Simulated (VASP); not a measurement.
A convergence study with VASP on ZnSe (space group no. 216 when undisturbed): a few settings are varied, all else stays as given below, so the limit is that of these other settings. One atom is moved off its site, so that forces are finite.

```xyz
2
Lattice="0.0000 2.8208 2.8208 2.8208 0.0000 2.8208 2.8208 2.8208 0.0000" Properties=species:S:1:pos:R:3 pbc="T T T"
Zn     0.0289     0.0289     0.0289
Se     1.4104     1.4104     1.4104
```

Calculation: LDA (Ceperley-Alder, Perdew-Zunger), VASP's LDA PAW potentials (set 64) (plane waves; VASP). The last row used: 300 eV cut-off, 8×8×8 Γ-centred mesh, Fermi-Dirac smearing of 0.020 eV, potentials Zn Se.

```json
[
 {"setting": "SIGMA = 1.0", "E (eV/atom)": "-3.4893", "pressure (GPa)": "0.88", "irreducible k-points": "65"},
 {"setting": "SIGMA = 0.5", "E (eV/atom)": "-3.6550", "pressure (GPa)": "-1.92", "irreducible k-points": "65"},
 {"setting": "SIGMA = 0.2", "E (eV/atom)": "-3.6760", "pressure (GPa)": "-2.29", "irreducible k-points": "65"},
 {"setting": "SIGMA = 0.1", "E (eV/atom)": "-3.6762", "pressure (GPa)": "-2.31", "irreducible k-points": "65"},
 {"setting": "SIGMA = 0.02", "E (eV/atom)": "-3.6762", "pressure (GPa)": "-2.31", "irreducible k-points": "65"}
]
```

E is VASP's energy extrapolated to zero smearing, not the free energy. VASP warned at SIGMA = 1.0 that the highest band is occupied, so that row needs more bands.

Left out are rungs that failed or repeat a setting and relaxations that didn't move; long series are thinned to 24 rows.

The structure is a typed ZnSe crystal (space group no. 216). The cell was not relaxed at this level, it is distorted from the ideal structure.
